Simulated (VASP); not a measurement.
Method: PBEsol GGA, VASP's PBE PAW potentials (set 64) (plane waves; VASP).

The input files of a VASP run:

KPOINTS:
```
Automatic mesh
0
Gamma
 4 4 4
```

POSCAR:
```
VCu3S4
1.0
  5.3054687080   0.0000000000   0.0000000000
  0.0000000000   5.3054687080   0.0000000000
  0.0000000000   0.0000000000   5.3054687080
V Cu S
1 3 4
Cart
  0.0000000000   5.3054687080   0.0000000000
  2.6527343540   5.3054687080   0.0000000000
  0.0000000000   5.3054687080   2.6527343540
  0.0000000000   2.6527343540   0.0000000000
  1.2709877089   1.2709877089   1.2709877089
  1.2709877089   4.0344809991   4.0344809991
  4.0344809991   1.2709877089   4.0344809991
  4.0344809991   4.0344809991   1.2709877089
```

INCAR:
```
ALGO = Normal
EDIFF = 1E-6
EDIFFG = -0.02
ENCUT = 400
GGA = PS
IBRION = 2
ISIF = 3
ISMEAR = 0
ISPIN = 2
LASPH = .TRUE.
LCHARG = .FALSE.
LMAXMIX = 4
LORBIT = 10
LREAL = .FALSE.
LWAVE = .FALSE.
MAGMOM = ...
NELM = 100
NSW = 60
PREC = Accurate
SIGMA = 0.05
SYSTEM = VCu3S4
```

POTCAR, in this order: V_sv Cu S (PBE.64 set). Program: vasp_std.

What VASP printed:

File OSZICAR:
```
       N       E                     dE             d eps       ncg     rms          rms(c)
DAV:   1     0.666492871387E+03    0.66649E+03   -0.26570E+04  1768   0.161E+03
DAV:   2     0.441650620189E+02   -0.62233E+03   -0.60535E+03  1750   0.424E+02
DAV:   3    -0.450791608071E+02   -0.89244E+02   -0.86509E+02  2398   0.177E+02
DAV:   4    -0.511946095688E+02   -0.61154E+01   -0.60716E+01  2696   0.513E+01
DAV:   5    -0.512892545199E+02   -0.94645E-01   -0.94474E-01  2648   0.748E+00    0.351E+01
DAV:   6    -0.494130995853E+02    0.18762E+01   -0.98357E+01  2517   0.166E+02    0.184E+01
DAV:   7    -0.447511739889E+02    0.46619E+01   -0.24937E+01  2349   0.115E+02    0.872E+00
DAV:   8    -0.453008954698E+02   -0.54972E+00   -0.58699E+00  2370   0.120E+01    0.606E+00
DAV:   9    -0.453361495304E+02   -0.35254E-01   -0.20575E+00  2752   0.130E+01    0.523E+00
DAV:  10    -0.450899797714E+02    0.24617E+00   -0.64532E-01  2688   0.161E+01    0.143E+00
DAV:  11    -0.450960044676E+02   -0.60247E-02   -0.73590E-02  2192   0.133E+00    0.975E-01
DAV:  12    -0.450953695689E+02    0.63490E-03   -0.42059E-03  2466   0.518E-01    0.454E-01
DAV:  13    -0.450946276791E+02    0.74189E-03   -0.35927E-03  2696   0.125E+00    0.115E-01
DAV:  14    -0.450947188149E+02   -0.91136E-04   -0.66546E-04  2477   0.198E-01    0.762E-02
DAV:  15    -0.450947340733E+02   -0.15258E-04   -0.23150E-05  2333   0.488E-02    0.371E-02
DAV:  16    -0.450947474923E+02   -0.13419E-04   -0.17931E-05  2072   0.258E-02    0.184E-02
DAV:  17    -0.450947477008E+02   -0.20853E-06   -0.40439E-06  1618   0.370E-02
   1 F= -.45094748E+02 E0= -.45094748E+02  d E =-.450947E+02  mag=     0.0000
       N       E                     dE             d eps       ncg     rms          rms(c)
DAV:   1    -0.451095012523E+02   -0.14754E-01   -0.27325E-01  2117   0.794E+00    0.114E+00
DAV:   2    -0.451010505468E+02    0.84507E-02   -0.13960E-01  2293   0.800E+00    0.476E-01
DAV:   3    -0.450953904450E+02    0.56601E-02   -0.25916E-02  2317   0.345E+00    0.222E-01
DAV:   4    -0.450954776309E+02   -0.87186E-04   -0.50544E-03  2645   0.104E+00    0.279E-01
DAV:   5    -0.450947664951E+02    0.71114E-03   -0.21044E-03  2784   0.697E-01    0.843E-02
DAV:   6    -0.450947191993E+02    0.47296E-04   -0.15789E-04  2762   0.234E-01    0.455E-02
DAV:   7    -0.450947041355E+02    0.15064E-04   -0.70292E-05  2630   0.563E-02    0.212E-02
DAV:   8    -0.450947005853E+02    0.35502E-05   -0.56489E-06  1906   0.155E-02    0.145E-02
DAV:   9    -0.450947009867E+02   -0.40145E-06   -0.11444E-05  1896   0.134E-02    0.774E-03
DAV:  10    -0.450947006108E+02    0.37593E-06   -0.83633E-07   995   0.159E-02
   2 F= -.45094701E+02 E0= -.45094701E+02  d E =0.470900E-04  mag=    -0.0000
       N       E                     dE             d eps       ncg     rms          rms(c)
DAV:   1    -0.450990734615E+02   -0.43725E-02   -0.76341E-02  2098   0.419E+00    0.607E-01
DAV:   2    -0.450967150584E+02    0.23584E-02   -0.39665E-02  2306   0.422E+00    0.250E-01
DAV:   3    -0.450950675800E+02    0.16475E-02   -0.74534E-03  2402   0.200E+00    0.101E-01
DAV:   4    -0.450950946560E+02   -0.27076E-04   -0.12565E-03  2652   0.426E-01    0.140E-01
DAV:   5    -0.450949380971E+02    0.15656E-03   -0.45371E-04  2736   0.348E-01    0.460E-02
DAV:   6    -0.450949272886E+02    0.10808E-04   -0.58526E-05  2801   0.135E-01    0.229E-02
DAV:   7    -0.450949253504E+02    0.19382E-05   -0.19793E-05  2341   0.264E-02    0.107E-02
DAV:   8    -0.450949247190E+02    0.63141E-06   -0.87749E-07   932   0.828E-03
   3 F= -.45094925E+02 E0= -.45094925E+02  d E =-.177018E-03  mag=     0.0000
```

OUTCAR:
```
------------------------ aborting loop because EDIFF is reached ----------------------------------------
  FORCE on cell =-STRESS in cart. coord.  units (eV):
  Direction    XX          YY          ZZ          XY          YZ          ZX
  --------------------------------------------------------------------------------------
  Total       -0.0075294     -0.0075294     -0.0075294      0.0000000     -0.0000000      0.0000000
  in kB       -0.0806352     -0.0806352     -0.0806352      0.0000000     -0.0000000      0.0000000
  external PRESSURE =      -0.0806352 kB  Pullay stress =       0.0000000 kB
  volume of cell :      149.61
      direct lattice vectors                 reciprocal lattice vectors
     5.308634654 -0.000000000 -0.000000000     0.188372353  0.000000000 -0.000000000
    -0.000000000  5.308634654  0.000000000     0.000000000  0.188372353  0.000000000
     0.000000000 -0.000000000  5.308634654     0.000000000 -0.000000000  0.188372353
 POSITION                                       TOTAL-FORCE (eV/Angst)
 -----------------------------------------------------------------------------------
      0.00000      0.00000      0.00000        -0.000000      0.000000      0.000000
      2.65432     -0.00000     -0.00000         0.000000      0.000000      0.000000
      0.00000     -0.00000      2.65432         0.000000      0.000000      0.000000
     -0.00000      2.65432      0.00000        -0.000000      0.000000      0.000000
      1.27192      1.27192      1.27192        -0.009556     -0.009556     -0.009556
      1.27192      4.03672      4.03672        -0.009556      0.009556      0.009556
      4.03672      1.27192      4.03672         0.009556     -0.009556      0.009556
      4.03672      4.03672      1.27192         0.009556      0.009556     -0.009556
 -----------------------------------------------------------------------------------
    total drift:                               -0.000000     -0.000000     -0.000000
  FREE ENERGIE OF THE ION-ELECTRON SYSTEM (eV)
  ---------------------------------------------------
  free  energy   TOTEN  =       -45.0949247190 eV

  energy  without entropy=      -45.0949247190  energy(sigma->0) =      -45.09492472

 total charge

# of ion       s       p       d       tot
------------------------------------------
    1        2.305   6.281   3.230  11.816
    2        0.421   0.466   9.195  10.082
    3        0.421   0.466   9.195  10.082
    4        0.421   0.466   9.195  10.082
    5        1.335   2.354   0.000   3.688
    6        1.335   2.354   0.000   3.688
    7        1.335   2.354   0.000   3.688
    8        1.335   2.354   0.000   3.688
--------------------------------------------------
tot          8.907  17.093  30.814  56.814

 magnetization (x)

# of ion       s       p       d       tot
------------------------------------------
    1        0.000  -0.000   0.000   0.000
    2       -0.000   0.000  -0.000  -0.000
    3       -0.000   0.000  -0.000  -0.000
    4       -0.000   0.000  -0.000  -0.000
    5       -0.000  -0.000   0.000  -0.000
    6       -0.000  -0.000   0.000  -0.000
    7       -0.000  -0.000   0.000  -0.000
    8       -0.000  -0.000   0.000  -0.000
--------------------------------------------------
tot         -0.000  -0.000   0.000  -0.000

 reached required accuracy - stopping structural energy minimisation
```
(Selected blocks of OUTCAR.)

File CONTCAR:
```
VCu3S4
   1.00000000000000
     5.3086346541414686   -0.0000000000000000   -0.0000000000000000
    -0.0000000000000000    5.3086346541414686    0.0000000000000000
     0.0000000000000000   -0.0000000000000000    5.3086346541414686
  V               Cu              S
     1     3     4
Direct
     0.0000000000000000    0.0000000000000000    0.0000000000000000
     0.5000000000000000    0.0000000000000000    0.0000000000000000
     0.0000000000000000    0.0000000000000000    0.5000000000000000
     0.0000000000000000    0.5000000000000000    0.0000000000000000
     0.2395937113565793    0.2395937113565793    0.2395937113565793
     0.2395937113565793    0.7604062886434207    0.7604062886434207
     0.7604062886434207    0.2395937113565793    0.7604062886434207
     0.7604062886434207    0.7604062886434207    0.2395937113565793
```

OUTCAR:
```
 val. band max:        4.3026238185   @ k =   0.5000   0.5000   0.5000

 cond. band min:       5.3523872562   @ k =   0.5000   0.0000   0.0000


 Fermi energy:         4.5330838066

 spin component 1

 k-point     1 :       0.0000    0.0000    0.0000
  band No.  band energies     occupation
      1     -59.9663      1.00000
      2     -33.9898      1.00000
      3     -33.9898      1.00000
      4     -33.9898      1.00000
      5      -9.7306      1.00000
      6      -8.3965      1.00000
      7      -8.3965      1.00000
      8      -8.3965      1.00000
      9      -1.8394      1.00000
     10      -1.8394      1.00000
     11      -1.0638      1.00000
     12      -0.2325      1.00000
     13      -0.2325      1.00000
     14      -0.2325      1.00000
     15       0.4177      1.00000
     16       0.4177      1.00000
     17       0.4177      1.00000
     18       1.1212      1.00000
     19       1.1212      1.00000
     20       1.1894      1.00000
     21       1.1894      1.00000
     22       1.1894      1.00000
     23       1.7663      1.00000
     24       1.7663      1.00000
     25       1.7663      1.00000
     26       1.8739      1.00000
     27       1.8739      1.00000
     28       1.9092      1.00000
     29       2.6575      1.00000
     30       2.6575      1.00000
     31       2.6575      1.00000
     32       2.7449      1.00000
     33       3.6986      1.00000
     34       3.6986      1.00000
     35       3.6986      1.00000
     36       5.4999      0.00000
     37       5.4999      0.00000
     38       6.1235      0.00000
     39       6.1235      0.00000
     40       6.1235      0.00000
     41       7.0641      0.00000
     42       9.3571      0.00000
     43       9.3571      0.00000

 k-point     2 :       0.2500    0.0000    0.0000
  band No.  band energies     occupation
      1     -59.9663      1.00000
      2     -33.9904      1.00000
      3     -33.9899      1.00000
...
```

The run started spin-polarised and ended non-magnetic; other spin orders were not tried in this run.

The compound is VCu3S4 in the sg215 structure. This run relaxes it. Symmetry was kept, so distortions that lower it aren't found. The start is the result of an earlier pass.
